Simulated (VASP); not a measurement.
# KScS3 (Pm-3m) in VASP: notebook

The runs below take KScS3 through relaxation of cell and atoms, with PBEsol.

All numbers are computed with VASP 6.6.1; they aren't measurements. Logs are shortened: lines on timing, memory, paths and dates and some standing lists are left out, and cuts for length are marked.

**1. The cell of the first run**

Symmetry: Pm-3m, No. 221, cubic system. Conventional cell: a = 4.550 Å, b = 4.550 Å, c = 4.550 Å, α = 90.00°, β = 90.00°, γ = 90.00°. K (site symmetry m-3m) has 12 S at 3.22 Å and 8 Sc at 3.94 Å within 4.2 Å. Within 3.0 Å of Sc (site symmetry m-3m) lie 6 S at 2.27 Å. S (site symmetry 4/mmm) has 2 Sc at 2.27 Å within 3.0 Å.

**2. Relaxation of cell and atoms, PBEsol**

The input, INCAR:

```
PREC = Accurate
ENCUT = 500
EDIFF = 1E-7
ISMEAR = 1
SIGMA = 0.02
LREAL = False
LASPH = True
NELM = 120
ALGO = Normal
ISIF = 3
LWAVE = False
LCHARG = False
GGA = PS
IBRION = 2
NSW = 80
EDIFFG = -0.01
GGA_COMPAT = False
NELMIN = 4
```

The input, KPOINTS:

```
regular mesh
0
Gamma
  5 5 5
```

The input, POSCAR:

```
KScS3
1.0
    4.5500000000      0.0000000000      0.0000000000
    0.0000000000      4.5500000000      0.0000000000
    0.0000000000      0.0000000000      4.5500000000
K Sc S
1 1 3
Direct
    0.0000000000      0.0000000000      0.0000000000
    0.5000000000      0.5000000000      0.5000000000
    0.5000000000      0.5000000000      0.0000000000
    0.0000000000      0.5000000000      0.5000000000
    0.5000000000      0.0000000000      0.5000000000
```

Potentials or basis: VASP PAW PBE potentials, release 64 (K_sv, Sc_sv, S).

Started as:

```console
$ cat potpaw_PBE.64/K_sv/POTCAR potpaw_PBE.64/Sc_sv/POTCAR potpaw_PBE.64/S/POTCAR > POTCAR
$ mpirun -np 1 vasp_std > vasp.out
```

OUTCAR:

```text
PREC = Accurate
   ENCUT = 500
   EDIFF = 1E-7
   ISMEAR = 1
   LREAL = False
   LASPH = True
   NELM = 120
   ISIF = 3
   GGA = PS
   IBRION = 2
   NSW = 80
   EDIFFG = -0.01
   NELMIN = 4

 ion  position               nearest neighbor table
   1  0.000  0.000  0.000-   3 3.22   4 3.22   5 3.22   4 3.22   5 3.22   3 3.22   4 3.22   4 3.22
                             3 3.22   5 3.22   5 3.22   3 3.22
   2  0.500  0.500  0.500-   3 2.27   4 2.27   5 2.27   3 2.27   5 2.27   4 2.27
   3  0.500  0.500  0.000-   2 2.27   2 2.27   1 3.22   1 3.22   1 3.22   1 3.22
   4  0.000  0.500  0.500-   2 2.27   2 2.27   1 3.22   1 3.22   1 3.22   1 3.22
   5  0.500  0.000  0.500-   2 2.27   2 2.27   1 3.22   1 3.22   1 3.22   1 3.22

  LATTYP: Found a simple cubic cell.
 ALAT       =     4.5500000000

  Lattice vectors:

 A1 = (   4.5500000000,   0.0000000000,   0.0000000000)
 A2 = (   0.0000000000,   4.5500000000,   0.0000000000)
 A3 = (   0.0000000000,   0.0000000000,   4.5500000000)

Analysis of symmetry for initial positions (statically):
=====================================================================
 Subroutine PRICEL returns:
 Original cell was already a primitive cell.

 Routine SETGRP: Setting up the symmetry group for a
 simple cubic supercell.

 Subroutine GETGRP returns: Found 48 space group operations
 (whereof 48 operations were pure point group operations)
 out of a pool of 48 trial point group operations.

The static configuration has the point symmetry O_h .

Analysis of symmetry for dynamics (positions and initial velocities):
=====================================================================
 Subroutine PRICEL returns:
 Original cell was already a primitive cell.

 Routine SETGRP: Setting up the symmetry group for a
 simple cubic supercell.

 Subroutine GETGRP returns: Found 48 space group operations
 (whereof 48 operations were pure point group operations)
 out of a pool of 48 trial point group operations.

The dynamic configuration has the point symmetry O_h .

 Subroutine INISYM returns: Found 48 space group operations
 (whereof 48 operations are pure point group operations),
 and found     1 'primitive' translations

----------------------------------------------------------------------------------------

                                     Primitive cell

  volume of cell :      94.1964

  direct lattice vectors                    reciprocal lattice vectors
     4.550000000  0.000000000  0.000000000     0.219780220  0.000000000  0.000000000
     0.000000000  4.550000000  0.000000000     0.000000000  0.219780220  0.000000000
     0.000000000  0.000000000  4.550000000     0.000000000  0.000000000  0.219780220

  length of vectors
     4.550000000  4.550000000  4.550000000     0.219780220  0.219780220  0.219780220

  position of ions in fractional coordinates (direct lattice)
     0.000000000  0.000000000  0.000000000
     0.500000000  0.500000000  0.500000000
     0.500000000  0.500000000  0.000000000
     0.000000000  0.500000000  0.500000000
     0.500000000  0.000000000  0.500000000

  ion indices of the primitive-cell ions
   primitive index   ion index
                 1           1
                 2           2
                 3           3
                 4           4
                 5           5

----------------------------------------------------------------------------------------

 KPOINTS: regular mesh

Automatic generation of k-mesh.
 Grid dimensions read from file:
 generate k-points for:    5    5    5

 Generating k-lattice:

  Cartesian coordinates                     Fractional coordinates (reciprocal lattice)
     0.043956044  0.000000000  0.000000000     0.200000000  0.000000000  0.000000000
     0.000000000  0.043956044  0.000000000     0.000000000  0.200000000  0.000000000
     0.000000000  0.000000000  0.043956044     0.000000000  0.000000000  0.200000000

  Length of vectors
     0.043956044  0.043956044  0.043956044

  Shift w.r.t. Gamma in fractional coordinates (k-lattice)
     0.000000000  0.000000000  0.000000000

 Subroutine IBZKPT returns following result:
 ===========================================

 Found     10 irreducible k-points:

 Following reciprocal coordinates:
            Coordinates               Weight
  0.000000  0.000000  0.000000      1.000000
  0.200000  0.000000  0.000000      6.000000
  0.400000  0.000000  0.000000      6.000000
  0.200000  0.200000  0.000000     12.000000
  0.400000  0.200000  0.000000     24.000000
  0.400000  0.400000  0.000000     12.000000
  0.200000  0.200000  0.200000      8.000000
  0.400000  0.200000  0.200000     24.000000
  0.400000  0.400000  0.200000     24.000000
  0.400000  0.400000  0.400000      8.000000
   k-points           NKPTS =     10   k-points in BZ     NKDIM =     10   number of bands    NBANDS=     23
   number of dos      NEDOS =    301   number of ions     NIONS =      5
   total plane-waves  NPLWV =  46656
   dimension x,y,z NGX =    36 NGY =   36 NGZ =   36
   dimension x,y,z NGXF=    72 NGYF=   72 NGZF=   72
   ions per type =               1   1   3
   NGX,Y,Z   is equivalent  to a cutoff of  13.15, 13.15, 13.15 a.u.
   NGXF,Y,Z  is equivalent  to a cutoff of  26.31, 26.31, 26.31 a.u.
 SYSTEM =  unknown system
   PREC   = accura    normal or accurate (medium, high low for compatibility)
   ISTART =      0    job   : 0-new  1-cont  2-samecut
   ICHARG =      2    charge: 1-file 2-atom 10-const
   ISPIN  =      1    spin polarized calculation?
   LNONCOLLINEAR =      F non collinear calculations
   LSORBIT =      F    spin-orbit coupling
   LASPH  =      T    aspherical Exc in radial PAW
   ENCUT  =  500.0 eV  36.75 Ry    6.06 a.u.   8.30  8.30  8.30*2*pi/ulx,y,z
   NELM   =    120;   NELMIN=  4; NELMDL= -5     # of ELM steps
   EDIFF  = 0.1E-06   stopping-criterion for ELM
   LREAL  =      F    real-space projection
   EDIFFG = -.1E-01   stopping-criterion for IOM
   NSW    =     80    number of steps for IOM
   IBRION =      2    ionic relax: 0-MD 1-quasi-New 2-CG
   NFREE  =      1    steps in history (QN), initial steepest desc. (CG)
   ISIF   =      3    stress and relaxation
   ISYM   =      2    0-nonsym 1-usesym 2-fastsym
   POTIM  = 0.5000    time-step for ionic-motion
   TEBEG  =    0.0;   TEEND  =   0.0 temperature during run
   PSTRESS=    0.0 pullay stress
   NELECT =      38.0000    total number of electrons
   NUPDOWN=      -1.0000    fix difference up-down
   EMIN   =  10.00;   EMAX   =-10.00  energy-range for DOS
   EFERMI =   0.00;   METHOD = LEGACY
   ISMEAR =     1;   SIGMA  =   0.02  broadening in eV -4-tet -1-fermi 0-gaus
   EFERMI_NEDOS =   21; number of points for ismear=-14 and -15
   IALGO  =     38    algorithm
   IMIX   =      4    mixing-type and parameters
     AMIX     =   0.40;   BMIX     =  1.00
     AMIX_MAG =   1.60;   BMIX_MAG =  1.00
  volume/ion in A,a.u.               =      18.84       127.13
  Fermi-wavevector in a.u.,A,eV,Ry     =   1.209645  2.285898 19.908606  1.463241
  Thomas-Fermi vector in A             =   2.345216
   LORBIT       =      0    0 simple, 1 ext, 2 COOP (PROOUT), +10 PAW based schemes
   GGA     = PS    functional components
   LHFCALC =     F    Hartree Fock is set to
   AEXX    =    0.0000 exact exchange contribution
   IVDW    =     0    specifies the selected vdW correction
   LEPSILON=     F    determine dielectric tensor
   LRPA    =     F    only Hartree local field effects (RPA)
 conjugate gradient relaxation of ions
 non-spin polarized calculation
 Methfessel and Paxton  Order N= 1 SIGMA  =   0.02
  energy-cutoff  :      500.00
  volume of cell :       94.20
 maximum number of plane-waves:      2408
 NGX is ok and might be reduce to    36
   NGX = 17   NGY = 17   NGZ = 17

--------------------------------------- Ionic step        1  -------------------------------------------

 number of electron      38.0000004 magnetization

 Free energy of the ion-electron system (eV)
  ---------------------------------------------------
  ext. energy  EPLUGINS =         0.00000000
  ---------------------------------------------------
  free energy    TOTEN  =       -24.54701803 eV

  energy without entropy =      -24.54627145  energy(sigma->0) =      -24.54676917

 E-fermi :   3.5798     XC(G=0): -10.2732

 val. band max:        3.5771502545   @ k =   0.4000   0.2000   0.2000
 cond. band min:       3.6442699554   @ k =   0.2000   0.2000   0.2000
 fundamental gap:      0.0671197009
 Fermi energy:         3.5797953405

 k-point     1 :       0.0000    0.0000    0.0000
  band No.  band energies     occupation
      1     -43.3071      2.00000
      2     -24.6812      2.00000
      3     -22.3179      2.00000
      4     -22.3179      2.00000
      5     -22.3179      2.00000
      6      -9.3916      2.00000
[... 15 lines left out ...]
     22       5.6163      0.00000
     23       5.6163      0.00000

 k-point     2 :       0.2000    0.0000    0.0000
  band No.  band energies     occupation
      1     -43.3068      2.00000
      2     -24.6801      2.00000
      3     -22.3356      2.00000
      4     -22.3174      2.00000
      5     -22.3174      2.00000
      6      -9.3695      2.00000
[... 362 lines left out ...]
 POSITION                                       TOTAL-FORCE (eV/Angst)
 -----------------------------------------------------------------------------------
      0.00000      0.00000      0.00000        -0.000000     -0.000000      0.000000
      2.47615      2.47615      2.47615         0.000000      0.000000      0.000000
      2.47615      2.47615     -0.00000        -0.000000     -0.000000      0.000000
      0.00000      2.47615      2.47615         0.000000     -0.000000      0.000000
      2.47615     -0.00000      2.47615        -0.000000     -0.000000      0.000000
 -----------------------------------------------------------------------------------
    total drift:                                0.000000      0.000000      0.000000

  FREE ENERGIE OF THE ION-ELECTRON SYSTEM (eV)
  ---------------------------------------------------
  free  energy   TOTEN  =       -26.0175223670 eV

  energy  without entropy=      -26.0170858682  energy(sigma->0) =      -26.01737687

--------------------------------------- Ionic step        5  -------------------------------------------

 number of electron      37.9999989 magnetization

 Free energy of the ion-electron system (eV)
  ---------------------------------------------------
  ext. energy  EPLUGINS =         0.00000000
  ---------------------------------------------------
  free energy    TOTEN  =       -26.01761931 eV

  energy without entropy =      -26.01718393  energy(sigma->0) =      -26.01747418

 E-fermi :   1.5489     XC(G=0):  -9.1197

 val. band max:        1.5450290647   @ k =   0.2000   0.2000   0.2000
 cond. band min:       1.5551283861   @ k =   0.2000   0.2000   0.0000
 fundamental gap:      0.0100993213
 Fermi energy:         1.5488547487

 k-point     1 :       0.0000    0.0000    0.0000
  band No.  band energies     occupation
      1     -46.3144      2.00000
      2     -26.8827      2.00000
      3     -25.0999      2.00000
      4     -25.0999      2.00000
      5     -25.0999      2.00000
      6     -10.4488      2.00000
[... 15 lines left out ...]
     22       3.9323      0.00000
     23       3.9323      0.00000

 k-point     2 :       0.2000    0.0000    0.0000
  band No.  band energies     occupation
      1     -46.3144      2.00000
      2     -26.8824      2.00000
      3     -25.1046      2.00000
      4     -25.0998      2.00000
      5     -25.0998      2.00000
      6     -10.6170      2.00000
[... 236 lines left out ...]
 VOLUME and BASIS-vectors are now :
 -----------------------------------------------------------------------------
  energy-cutoff  :      500.00
  volume of cell :      121.17
      direct lattice vectors                 reciprocal lattice vectors
     4.948349664  0.000000000  0.000000000     0.202087578 -0.000000000  0.000000000
     0.000000000  4.948349664  0.000000000    -0.000000000  0.202087578 -0.000000000
    -0.000000000  0.000000000  4.948349664    -0.000000000 -0.000000000  0.202087578

 POSITION                                       TOTAL-FORCE (eV/Angst)
 -----------------------------------------------------------------------------------
      4.94835      4.94835      4.94835         0.000000      0.000000      0.000000
      2.47417      2.47417      2.47417         0.000000      0.000000      0.000000
      2.47417      2.47417      4.94835        -0.000000     -0.000000      0.000000
      0.00000      2.47417      2.47417         0.000000     -0.000000      0.000000
      2.47417      4.94835      2.47417        -0.000000     -0.000000      0.000000
 -----------------------------------------------------------------------------------
    total drift:                                0.000000      0.000000      0.000000

  FREE ENERGIE OF THE ION-ELECTRON SYSTEM (eV)
  ---------------------------------------------------
  free  energy   TOTEN  =       -26.0176193111 eV

  energy  without entropy=      -26.0171839278  energy(sigma->0) =      -26.01747418

 reached required accuracy - stopping structural energy minimisation
```

It took 48 s on 1 thread of Intel Xeon 6975P-C (Granite Rapids), shared host; peak memory 0.21 GiB.

Results:

| Property | Result |
| --- | --- |
| Free energy | -26.0176 eV |
| Relaxed volume | 24.23 Å³/atom |
| Relaxed cell | a = 4.948 Å, b = 4.948 Å, c = 4.948 Å, α = 90.00°, β = 90.00°, γ = 90.00° |
| Space group after relaxing (to 0.1 Å) | Pm-3m (No. 221) |
| Energy gained by relaxing | 294.1 meV/atom |
| Ionic steps | 5 |
| Pressure after relaxing | 0.0 GPa |
| Band gap on the k mesh | zero (bands 19 and 20 overlap by 0.60 eV) |

Step by step:
```
step  energy change (eV)  largest force (eV/Å)  pressure (GPa)  volume (Å³)
   1              0.0000                0.0000           21.39        94.20
   2             -1.3184                0.0000           -3.86       132.82
   3             -1.4705                0.0000            0.13       120.88
   4             -1.4705                0.0000           -0.12       121.46
   5             -1.4706                0.0000            0.01       121.17
```

Final structure:
```
K Sc S
1.0
     4.94835    0.00000    0.00000
     0.00000    4.94835    0.00000
     0.00000    0.00000    4.94835
K Sc S
1 1 3
Direct
  0.00000 0.00000 0.00000
  0.50000 0.50000 0.50000
  0.50000 0.50000 0.00000
  0.00000 0.50000 0.50000
  0.50000 0.00000 0.50000
```

Caveat: the volume moved by over 15 % at a fixed basis, so the end points are rough; the PAW data sets were made with another functional, which shifts forces and pressure a little.

(Continued in part 2 of 2.)
